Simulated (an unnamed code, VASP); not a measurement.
# BeS (honeycomb BeS, 1 layer): VASP beside the unnamed code, part 2 of 2

Wanted: the spread between two codes on one cell, functional and k mesh. The structure shown is the end of the unnamed-code relaxation below.

VASP 6.6.1 and the unnamed code.

So far: The starting structure; the unnamed code: relaxation, PBE; VASP: single point, PBE.

### 3. VASP: single point, PBE (continued)

Level of this step: VASP Kohn-Sham DFT of a periodic cell, PBE, VASP PAW PBE potentials, recommended; plane waves and PAW (S, Be) (VASP).

Numbers of over 12 decimals in the logs are rounded to 6 here.

Parts of OUTCAR (step 3):

```text
 ion  position               nearest neighbor table
   1  0.667  0.333  0.500-   2 1.99   2 1.99   2 1.99
   2  0.333  0.667  0.500-   1 1.99   1 1.99   1 1.99

----------------------------------------------------------------------------------------

  volume of cell :     165.3425

  direct lattice vectors                    reciprocal lattice vectors
     3.454354839  0.000000000  0.000000000     0.289489658  0.167136932  0.000000000
    -1.727177419  2.991559044  0.000000000     0.000000000  0.334273864  0.000000000
     0.000000000  0.000000000 16.000000000     0.000000000  0.000000000  0.062500000

 Following reciprocal coordinates:
            Coordinates               Weight
  0.000000  0.000000  0.000000      1.000000
  0.083333  0.000000  0.000000      6.000000
  0.166667 -0.000000  0.000000      6.000000
  0.250000  0.000000  0.000000      6.000000
  0.333333  0.000000  0.000000      6.000000
  0.416667  0.000000  0.000000      6.000000
  0.500000  0.000000  0.000000      3.000000
  0.083333  0.083333  0.000000      6.000000
  0.166667  0.083333  0.000000     12.000000
  0.250000  0.083333  0.000000     12.000000
  0.333333  0.083333  0.000000     12.000000
  0.416667  0.083333  0.000000     12.000000
  0.166667  0.166667  0.000000      6.000000
  0.250000  0.166667  0.000000     12.000000
  0.333333  0.166667  0.000000     12.000000
  0.416667  0.166667  0.000000      6.000000
  0.250000  0.250000  0.000000      6.000000
  0.333333  0.250000  0.000000     12.000000
  0.333333  0.333333  0.000000      2.000000
   k-points           NKPTS =     19   k-points in BZ     NKDIM =     19   number of bands    NBANDS=     11
   number of dos      NEDOS =    301   number of ions     NIONS =      2
   total plane-waves  NPLWV =  94080
   dimension x,y,z NGX =    28 NGY =   28 NGZ =  120
   dimension x,y,z NGXF=    56 NGYF=   56 NGZF=  240
   ions per type =               1   1
   NGX,Y,Z   is equivalent  to a cutoff of  13.48, 13.48, 12.47 a.u.
   NGXF,Y,Z  is equivalent  to a cutoff of  26.95, 26.95, 24.94 a.u.
 SYSTEM =  unknown system
[...]
band No.  band energies     occupation
      1     -16.6228      2.00000
      2      -6.4346      2.00000
      3      -6.4127      2.00000
      4      -5.6656      2.00000
      5       0.8047      0.00000
      6       1.6377      0.00000
      7       1.8889      0.00000
      8       2.5337      0.00000
      9       3.1434      0.00000
     10       3.3526      0.00000
     11       3.7927      0.00000

 k-point     4 :       0.2500    0.0000    0.0000
  band No.  band energies     occupation
      1     -16.3854      2.00000
      2      -7.4263      2.00000
      3      -6.0383      2.00000
      4      -6.0311      2.00000
      5       0.9778      0.00000
      6       1.7561      0.00000
      7       1.8741      0.00000
      8       3.0775      0.00000
      9       3.1389      0.00000
     10       4.4762      0.00000
     11       5.0873      0.00000

 k-point     5 :       0.3333    0.0000    0.0000
  band No.  band energies     occupation
      1     -16.1168      2.00000
      2      -8.3180      2.00000
      3      -6.3464      2.00000
      4      -5.5837      2.00000
      5       0.9044      0.00000
      6       0.9075      0.00000
      7       2.5748      0.00000
      8       3.6360      0.00000
      9       3.9561      0.00000
     10       5.7401      0.00000
     11       5.9820      0.00000

 k-point     6 :       0.4167    0.0000    0.0000
  band No.  band energies     occupation
      1     -15.8935      2.00000
      2      -8.9417      2.00000
      3      -6.5537      2.00000
      4      -5.1657      2.00000
      5       0.1252      0.00000
      6       0.8151      0.00000
      7       3.5371      0.00000
      8       4.5538      0.00000
      9       4.9863      0.00000
     10       5.9026      0.00000
     11       6.4095      0.00000

------------------------ aborting loop because EDIFF is reached ----------------------------------------

  FORCE on cell =-STRESS in cart. coord.  units (eV):
  Direction    XX          YY          ZZ          XY          YZ          ZX
  --------------------------------------------------------------------------------------
  augment   -17.08983   -17.08983   -17.54515     0.00000    -0.00000     0.00000
  -------------------------------------------------------------------------------------
  Total        0.0005475      0.0005475     -0.0085856      0.0000000      0.0000000     -0.0000000
  in kB        0.0053054      0.0053054     -0.0831950      0.0000000      0.0000000     -0.0000000
  external PRESSURE =      -0.0241947 kB  Pullay stress =       0.0000000 kB

 VOLUME and BASIS-vectors are now :
 -----------------------------------------------------------------------------
  energy-cutoff  :      520.00
  volume of cell :      165.34
      direct lattice vectors                 reciprocal lattice vectors
     3.454354839  0.000000000  0.000000000     0.289489658  0.167136932  0.000000000
    -1.727177419  2.991559044  0.000000000     0.000000000  0.334273864  0.000000000
     0.000000000  0.000000000 16.000000000     0.000000000  0.000000000  0.062500000

 POSITION                                       TOTAL-FORCE (eV/Angst)
 -----------------------------------------------------------------------------------
      1.72718      0.99719      7.99999         0.000000     -0.000000      0.000000
     -0.00000      1.99437      8.00001        -0.000000      0.000000      0.000000
 -----------------------------------------------------------------------------------
    total drift:                               -0.000000      0.000000      0.005956

  FREE ENERGIE OF THE ION-ELECTRON SYSTEM (eV)
  ---------------------------------------------------
  free  energy   TOTEN  =        -9.6061170717 eV

  energy  without entropy=       -9.6061170716  energy(sigma->0) =       -9.60611707

 vacuum level on the upper side and lower side of the slab         1.741         1.740

[... 13 further parts left out ...]
```

### 4. Differences

Known differences besides the potentials themselves: the cutoff is 420 eV in the unnamed code and 520 eV in VASP; the unnamed code's pressure holds a Pulay correction, VASP's none. Total energies have different zeros and are not compared.

Compared:

```csv
quantity,unnamed code,VASP,difference
pressure (GPa),0.00,0.00,0.00
gap on the k mesh (eV),4.476,4.498,-0.022
```

A gap on the mesh is an upper bound, since the band edges may lie between its points. Where the cell holds vacuum, a pressure given here is an average over it and none of the material.

### 5. Summary of results

```yaml
difference_in_gap_on_the_k_mesh_single_point_pbe: -0.022 eV
```

What this shows: The difference in gap on the k mesh is -0.022 eV (single point, PBE), within the 0.08 eV picked in this series as the mark of a large difference. 1 further pair of this series is not shown here. How closely two codes agree says nothing of how well the functional describes the real material.

Wall times of the underlying runs (PBE, BeS, 2 atoms, k-mesh 12×12×1), on shared hosts:

| program | run | cutoff | hardware | wall time |
| --- | --- | --- | --- | --- |
| VASP | SCF | 520 eV | 1 MPI rank of an x86-64 processor (model not recorded) | not given |
| unnamed code | cell relaxation | 420 eV | 2 threads of Arm Neoverse V2 | 5.2 s |

[Lines on the potential files, build, host, timing and source positions are cut from VASP's logs without a mark.]

[Logs are printed without paths, hosts, clocks, repeated set-up lines and the standing remarks that a program may print on its own settings, such as how far it seeks lower states.]

[Hosts, paths, dates, database ids (printed as entryN), source tags and the programs' standing remarks are cut or masked in the printed files.]

[VASP runs that did not converge can be left out without a line of their own.]
